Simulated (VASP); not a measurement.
Level of theory: PBEsol GGA, VASP's PBE PAW potentials (set 64) (plane waves; VASP). For the alloy's cell: Run with 400 eV cut-off, 4×4×7 Γ-centred mesh, tetrahedra with Blöchl corrections, potentials Ga_d Sb P.

```
end member          E (eV/atom)  V (Å³/atom)  gap (eV)
------------------  -----------  -----------  --------
GaP (zinc blende)       -4.9607        20.04      1.45
GaSb (zinc blende)      -4.0769        28.50      0.02
```

An ordered cell with a fraction 0.75 of the second end member relaxes to

```
CELL_PARAMETERS angstrom
     -0.00240     5.94416     5.94977
      5.94416    -0.00240     5.94977
      2.97088     2.97088     0.00000
ATOMIC_POSITIONS crystal
  Ga 0.99915 0.99915 0.00169
  Ga 0.97709 0.50900 0.01391
  Ga 0.50900 0.97709 0.01391
  Ga 0.51370 0.51370 0.97259
  Sb 0.12609 0.12609 0.24783
  Sb 0.12555 0.62398 0.25047
  Sb 0.62398 0.12555 0.25047
  P  0.62543 0.62543 0.24913
```

Unless said otherwise, spin-orbit coupling is left out, though it shifts the bands of the heavy elements here.

Task: Estimate the mixing energy, the deviation from a linear volume and the gap.

Result: Its energy is -4.2396 eV/atom, so the mixing energy is 58 meV/atom. The volume of 26.28 Å³/atom lies -0.4 % from the linear mean. The cell is without a gap at this level.
